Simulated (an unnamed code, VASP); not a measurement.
# Ta (Ta(110)-(2x1) missing row) in two plane-wave programs

Wanted: the spread between two codes on one cell, functional and k mesh. Of the first pair: The structure shown is the start of the unnamed-code relaxation below; VASP solves that cell, so the two are compared at the walk's first step.

Main program and level: unnamed code; plane waves, with VASP 6.6.1 beside it; PBE.

### Step 1. The structure

The cell holds 7 atoms: 7 Ta. Its edges and angles: a = 5.733 Å, b = 2.867 Å, c = 24.022 Å, α = 90.0°, β = 90.0°, γ = 70.5°. Vacuum lies along c.

### Step 2. The unnamed code: relaxation, PBE

The unnamed code runs on its default PAW (the set named soft_2) files.

The two programs are compared at the cell with which this relaxation starts, whose forces are those of its first step.

Contents of input.yaml:

```yaml
crystal:
  lattice:
    - [5.7330881731, 0.0, 0.0]
    - [0.9555146955, 2.7026036829, 0.0]
    - [0.0, 0.0, 24.0215703372]
  atoms:
    - { symbol: Ta, position: [0.0, 0.0, 0.3538486402] }
    - { symbol: Ta, position: [0.5, 0.0, 0.3538486402] }
    - { symbol: Ta, position: [0.25, 0.5, 0.4512828801] }
    - { symbol: Ta, position: [0.75, 0.5, 0.4512828801] }
    - { symbol: Ta, position: [0.0, 0.0, 0.5487171199] }
    - { symbol: Ta, position: [0.5, 0.0, 0.5487171199] }
    - { symbol: Ta, position: [0.25, 0.5, 0.6461513598] }
kpoints:
  mp_grid: { grid: [5, 10, 1] }
hamiltonian:
  xc: pbe
scf:
  occupations: { method: fermi_dirac, width: 0.1 }
  convergence: { dr2_threshold: 1.0e-08 }
efield:
  axis: 3
  dipole_correction: true
  ramp_position: 0.97
  ramp_width: 0.06
relax:
  f_tol: 0.015
  max_steps: 90
  constraints: [{ sites: [0, 1, 2, 3] }]
output:
  write_potential: true
  write_density: true
  volumetric_format: npy
```

Launch:

```
$ dft run input.yaml --threads 4 --pin off --max-ram 6144MiB --backend cpu --events-out ev --progress --plain --runs-dir out
```

Numbers of over 12 decimals in the logs are rounded to 6 here.

Output:

```text
Engine: dft, x86_64-unknown-linux-gnu
Pseudopotentials: kind: paw
Pseudopotential: Ta, paw, valence charge 13, recommended cutoff 420 eV (normal), Ta.paw
Functional definition: PBE
  parameter kappa = 0.804
  parameter beta = 0.066725
  exchange = pbe_x(kappa = kappa, mu = beta*pi^2/3)
  correlation = pbe_c(beta = beta)
Crystal: 7 atoms, lattice volume = 372.197 Å³
Basis set: ecut = 420 eV, 7281 PW (Γ), exchange–correlation on 80×40×324 points (8 copies of the dense FFT grid, shifted against one another)
Bands: 55, of which v1, the nominal top of the filled ones, is band 46 counted from 1 (45 counted from 0)
Symmetry: 2 space group operations
Space group: P2 (ITA 3), of the structure as read, at distance tolerance 7.2e-5 Å
k-points: 26 of 50
Non-local potential: Ta, projectors of the file, l = 0: 3, l = 1: 2, l = 2: 2, l = 3: 1
PAW form: soft (Blöchl's): semilocal exchange-correlation on the pseudo side does not see the compensation charge
PAW one-centre angular grid: Ta, 590 points (default); XC on 64 Gauss nodes
Initial density: superposition of atomic densities (neutral atoms: chi_scale 0, normalization atom), corrected by the library's trained network
Initial wavefunctions: pseudopotential atomic-orbital guess
Functional: x = pbe(κ = 0.804, μ = 0.219515), c = pbe(β = 0.066725)
SCF iter   1: F=—  HF=-69519.803678 eV  |F-HF|=—  |Δ(HF+E_count)|=         —  Δρ=4.62e-3  dr2=1.00e0  ethr=1.77e-3  p=0.089 e·Å  D=4.33e-2 V/Å  ΔV_dip=-1.04 eV  dr2_dipole=4.39e-1  V_vac-E_F(+/−)=3.92/4.96 eV  ⟨swp⟩=10.1  Hψ=7058  notcnv=0
efield: sawtooth ramp at fractional position 0.9700 (set: `efield.ramp_position`, or a place that a band, a saddle search or an elastic batch's reference lends), width 0.0600; the density the first Hamiltonian is built on has a dipole p = 0.089 e·Å; the dipole correction subtracts the counter field D = 4.33e-2 V/Å, which shifts the + side's vacuum level by -1.04 eV against the − side's; the planar-averaged density in the ramp window peaks in size at 2.3e-5 e/Å³
preconditioner: auto → LDOS  [metal: Δε(μ)=0.021 eV  Ē_g=3.365 eV  σ=0.100 eV  W_gap=0.05  n_scr=42 (ndim 8)  ℏωp=11.4 eV  f_vac=0.550  D(μ)=10.27/eV (n_scr^D=48)  β→1.0]
SCF iter   2: F=—  HF=-69519.780691 eV  |F-HF|=—  |Δ(HF+E_count)|=   2.30e-2  Δρ=1.57e-3  dr2=1.62e-2  ethr=1.10e-3  p=0.086 e·Å  D=4.16e-2 V/Å  ΔV_dip=-1.00 eV  dr2_dipole=1.79e-4  V_vac-E_F(+/−)=3.81/4.81 eV  ⟨swp⟩=2.2  Hψ=1792  notcnv=0
SCF iter   3: F=—  HF=-69519.781902 eV  |F-HF|=—  |Δ(HF+E_count)|=   1.21e-3  Δρ=7.92e-4  dr2=1.28e-2  ethr=1.78e-5  p=0.094 e·Å  D=4.56e-2 V/Å  ΔV_dip=-1.10 eV  dr2_dipole=4.44e-3  V_vac-E_F(+/−)=3.72/4.81 eV  ⟨swp⟩=2.5  Hψ=2648  notcnv=0
SCF iter   4: F=—  HF=-69519.781175 eV  |F-HF|=—  |Δ(HF+E_count)|=   7.27e-4  Δρ=2.22e-4  dr2=6.69e-4  ethr=1.41e-5  p=0.093 e·Å  D=4.51e-2 V/Å  ΔV_dip=-1.08 eV  dr2_dipole=2.00e-7  V_vac-E_F(+/−)=3.73/4.81 eV  ⟨swp⟩=2.0  Hψ=2049  notcnv=0
SCF iter   5: F=—  HF=-69519.781126 eV  |F-HF|=—  |Δ(HF+E_count)|=   4.84e-5  Δρ=7.25e-5  dr2=8.28e-5  ethr=7.35e-7  p=0.094 e·Å  D=4.57e-2 V/Å  ΔV_dip=-1.10 eV  dr2_dipole=8.45e-6  V_vac-E_F(+/−)=3.71/4.81 eV  ⟨swp⟩=2.9  Hψ=2581  notcnv=0
SCF iter   6: F=—  HF=-69519.781126 eV  |F-HF|=—  |Δ(HF+E_count)|=   1.33e-7  Δρ=2.08e-5  dr2=6.66e-6  ethr=9.10e-8  p=0.094 e·Å  D=4.59e-2 V/Å  ΔV_dip=-1.10 eV  dr2_dipole=4.48e-7  V_vac-E_F(+/−)=3.71/4.81 eV  ⟨swp⟩=2.0  Hψ=1923  notcnv=0
SCF iter   7: F=—  HF=-69519.781163 eV  |F-HF|=—  |Δ(HF+E_count)|=   3.72e-5  Δρ=6.62e-6  dr2=3.91e-7  ethr=7.32e-9  p=0.095 e·Å  D=4.60e-2 V/Å  ΔV_dip=-1.10 eV  dr2_dipole=5.70e-8  V_vac-E_F(+/−)=3.70/4.81 eV  ⟨swp⟩=2.2  Hψ=1987  notcnv=0
SCF iter   8: F=—  HF=-69519.781163 eV  |F-HF|=—  |Δ(HF+E_count)|=   1.63e-7  Δρ=2.16e-6  dr2=2.73e-8  ethr=4.30e-10  p=0.095 e·Å  D=4.60e-2 V/Å  ΔV_dip=-1.11 eV  dr2_dipole=2.52e-9  V_vac-E_F(+/−)=3.70/4.81 eV  ⟨swp⟩=3.4  Hψ=3057  notcnv=0
SCF iter   9: F=-69519.781163 eV  HF=-69519.781163 eV  |F-HF|=2.33e-9  |Δ(HF+E_count)|=   8.19e-8  Δρ=6.43e-7  dr2=4.54e-9  ethr=1.10e-11  p=0.095 e·Å  D=4.60e-2 V/Å  ΔV_dip=-1.11 eV  dr2_dipole=6.33e-10  V_vac-E_F(+/−)=3.70/4.81 eV  ⟨swp⟩=11.2  Hψ=10698  notcnv=0
SCF 1 converged in 9 iterations: F = -69519.781163 eV  dr2 = 4.54e-9
  greatest PAW one-centre occupation: 0.999 electrons in one spin orbital (limit 2), on the Ta atom at site 2 (counted from 0), in its partial waves of l = 0
relax step   1: F+E_penalty+E_count = -69519.78116339 eV  Δ(F+E_penalty+E_count) = +0.000e0 eV  max|allowed force component| = 1.889e0 eV/Å  Δτ_max = 0.0000 Å  (9 SCF iters, accepted)
Initial density: handed on by an earlier stage of this run
Initial wavefunctions: those handed on with the density
iter 1 solved again at ethr=2.05e-3 eV; its pass at ethr=3.10e-3 eV (dr2=1.86e0 eV) is discarded
[...]
efield: sawtooth ramp at fractional position 0.9700 (set: `efield.ramp_position`, or a place that a band, a saddle search or an elastic batch's reference lends), width 0.0600; the density the first Hamiltonian is built on has a dipole p = 0.091 e·Å; the dipole correction subtracts the counter field D = 4.43e-2 V/Å, which shifts the + side's vacuum level by -1.06 eV against the − side's; the planar-averaged density in the ramp window peaks in size at 6.2e-6 e/Å³
preconditioner: auto → LDOS  [metal: Δε(μ)=0.025 eV  Ē_g=3.481 eV  σ=0.100 eV  W_gap=0.06  n_scr=42 (ndim 8)  ℏωp=11.4 eV  f_vac=0.563  D(μ)=9.44/eV (n_scr^D=42)  β→1.0]
SCF iter   2: F=—  HF=-69520.172944 eV  |F-HF|=—  |Δ(HF+E_count)|=   1.75e-4  Δρ=2.75e-4  dr2=8.73e-4  ethr=2.40e-6  p=0.092 e·Å  D=4.46e-2 V/Å  ΔV_dip=-1.07 eV  dr2_dipole=1.61e-5  V_vac-E_F(+/−)=3.74/4.81 eV  ⟨swp⟩=2.1  Hψ=2343  notcnv=0
SCF iter   3: F=—  HF=-69520.172881 eV  |F-HF|=—  |Δ(HF+E_count)|=   6.26e-5  Δρ=6.61e-5  dr2=5.53e-5  ethr=9.60e-7  p=0.091 e·Å  D=4.44e-2 V/Å  ΔV_dip=-1.07 eV  dr2_dipole=1.15e-6  V_vac-E_F(+/−)=3.74/4.81 eV  ⟨swp⟩=2.6  Hψ=2428  notcnv=0
SCF iter   4: F=—  HF=-69520.172874 eV  |F-HF|=—  |Δ(HF+E_count)|=   7.77e-6  Δρ=1.84e-5  dr2=1.54e-6  ethr=6.07e-8  p=0.091 e·Å  D=4.44e-2 V/Å  ΔV_dip=-1.07 eV  dr2_dipole=5.36e-8  V_vac-E_F(+/−)=3.74/4.81 eV  ⟨swp⟩=2.9  Hψ=2260  notcnv=0
SCF iter   5: F=—  HF=-69520.172908 eV  |F-HF|=—  |Δ(HF+E_count)|=   3.43e-5  Δρ=6.20e-6  dr2=2.86e-7  ethr=1.69e-9  p=0.091 e·Å  D=4.44e-2 V/Å  ΔV_dip=-1.07 eV  dr2_dipole=2.60e-8  V_vac-E_F(+/−)=3.74/4.81 eV  ⟨swp⟩=2.3  Hψ=2415  notcnv=0
SCF iter   6: F=—  HF=-69520.172908 eV  |F-HF|=—  |Δ(HF+E_count)|=   2.51e-7  Δρ=2.00e-6  dr2=3.97e-8  ethr=3.14e-10  p=0.091 e·Å  D=4.44e-2 V/Å  ΔV_dip=-1.07 eV  dr2_dipole=7.16e-9  V_vac-E_F(+/−)=3.74/4.81 eV  ⟨swp⟩=2.3  Hψ=2308  notcnv=0
SCF iter   7: F=-69520.172908 eV  HF=-69520.172908 eV  |F-HF|=3.57e-9  |Δ(HF+E_count)|=   5.89e-8  Δρ=5.18e-7  dr2=2.40e-9  ethr=1.10e-11  p=0.091 e·Å  D=4.44e-2 V/Å  ΔV_dip=-1.07 eV  dr2_dipole=3.29e-12  V_vac-E_F(+/−)=3.74/4.81 eV  ⟨swp⟩=11.0  Hψ=10761  notcnv=0
SCF 6 converged in 7 iterations: F = -69520.172908 eV  dr2 = 2.40e-9
relax step   6: F+E_penalty+E_count = -69520.17290838 eV  Δ(F+E_penalty+E_count) = -5.689e-4 eV  max|allowed force component| = 9.262e-3 eV/Å  Δτ_max = 0.0065 Å  (7 SCF iters, accepted)
NSCF: frozen V_eff on 26 k-points
the band table was solved once a step of the walk had ended and its energy, with any forces and stress, was formed, with the checks that follow a solve (6990 applications of the Hamiltonian). They found nothing against the state; the energy, forces and stress were not computed again (output.eigenvalues in the input reference)
WARN: The output density's exchange-correlation potential varies sharply where the density is thin. Do not read a vacuum level from v_tot or v_xc, or from such a field of the output density. On a cell that repeats whose density bears no net charge and no dipole along the vacuum's axis use v_es (v_loc + v_h of the components); under efield.dipole_correction with no amplitude use v_es + v_field, which holds any externa [...]
SCF converged after 7 iterations
Free energy (F): -69520.172908 eV
Harris-Foulkes:  -69520.172908 eV  (|F-HF|=3.57e-9)
Internal energy: -69519.860680 eV  (E = F + TS)
E sigma→0 (E₀):  -69520.016794 eV
Entropy (-TS):   -0.312229 eV (-44.604 meV/atom)
Fermi energy:    3.687398 eV
Dipole field:    D = 0.044357 V/Å  (p = 0.091237 e·Å, saw-weighted, corrected)
Work function:   Φ+ = 3.7442 eV   Φ− = 4.8097 eV
Levels:          The Fermi level and band energies are counted from a zero that moves with the ramp; work functions are not
--- Per-component energies (eV) ---
  E_band       = -2099.763427
  E_kinetic    = 2549.413338
  E_local      = -88146.905527  (includes V_loc(G=0)·N_el)
  E_nonlocal   = 105.378493
  E_hartree    = 42798.072286
  E_xc         = -1521.063444
  E_vxc        = -1417.422965  (∫ρ·V_xc dr)
  E_paw        = -58775.178328  (= ΣΔE_a)
  E_vpaw       = -788.565359  (= ΣTr[D̂ρ^β])
  E_aug_tail   = 0.001018  (compensation charges beyond the density's cutoff)
  E_efield     = 0.002023  (sawtooth field / dipole correction)
  E_vefield    = 2.192837  (∫n·V_field dr)
  E_ewald      = 33470.419462
  E_smearing   = -0.312229  (= −TS)
  E_closure    = 0.000000  (closes the sum)
  Σ components = -69520.172908   (vs F -69520.172908, Δ=0.00e0)
--- Forces (eV/Å), atoms counted from 1 ---
  atom   1  Ta     0.05812440    -0.03261286     0.51621239
  atom   2  Ta    -0.05812440     0.03261286     0.51621239
  atom   3  Ta     0.00000000     0.00000000    -0.69618010
  atom   4  Ta     0.00000000     0.00000000    -0.33330318
  atom   5  Ta     0.00926213    -0.00273596     0.00001158
  atom   6  Ta    -0.00926213     0.00273596     0.00001158
  atom   7  Ta     0.00000000     0.00000000    -0.00296950
  max |Σ_I F_I| component: 4.85e-6 eV/Å
--- Band table (eV; the first three rows and the last of 26) ---
  k-point 0: bands = [... 42 lower, 3.3110, 3.4959, 3.8751, 3.9333, 4.0658, 4.3424, 4.8023, 5.1855, ... 5 higher]
  k-point 1: bands = [... 42 lower, 3.2616, 3.4802, 3.6609, 3.9091, 3.9577, 4.2172, 4.2939, 4.9189, ... 5 higher]
  k-point 2: bands = [... 42 lower, 3.0313, 3.3333, 3.3846, 3.4821, 3.5821, 3.8033, 4.2073, 4.4964, ... 5 higher]
  k-point 25: bands = [... 42 lower, 3.0453, 3.1615, 3.2350, 3.3269, 3.5376, 3.6780, 3.9164, 4.5722, ... 5 higher]
--- Relaxed structure (6 steps of the walk, 6 accepted, 0 SCFs on fresh bases) ---
  F+E_penalty+E_count = -69520.17290838 eV   max|allowed force component| = 9.262e-3 eV/Å
  atoms:
    - { symbol: Ta, position: [0.0, 0.0, 0.3538486402] }
    - { symbol: Ta, position: [0.5, 0.0, 0.3538486402] }
    - { symbol: Ta, position: [0.25, 0.5, 0.4512828801] }
    - { symbol: Ta, position: [0.75, 0.5, 0.4512828801] }
    - { symbol: Ta, position: [-0.00572662, 0.045913, 0.549459] }
    - { symbol: Ta, position: [0.505727, -0.045913, 0.549459] }
    - { symbol: Ta, position: [0.25, 0.5, 0.632804] }
```

The job ended after 20 s (4 threads of AMD EPYC 9R45 (Zen 5), shared host; peak memory 1 GiB).

Reading the cycles: dr2 is the Hartree energy of the density residual (eV), the measure of convergence; HF is the Harris–Foulkes estimate of the energy, which meets the free energy F at convergence.

(Continued in part 2 of 3.)

[Lines on the potential files, build, host, timing and source positions are cut from VASP's logs without a mark.]

[Logs are printed without paths, hosts, clocks, repeated set-up lines and the standing remarks that a program may print on its own settings, such as how far it seeks lower states.]

[Hosts, paths, dates, database ids (printed as entryN), source tags and the programs' standing remarks are cut or masked in the printed files.]

[VASP runs that did not converge can be left out without a line of their own.]
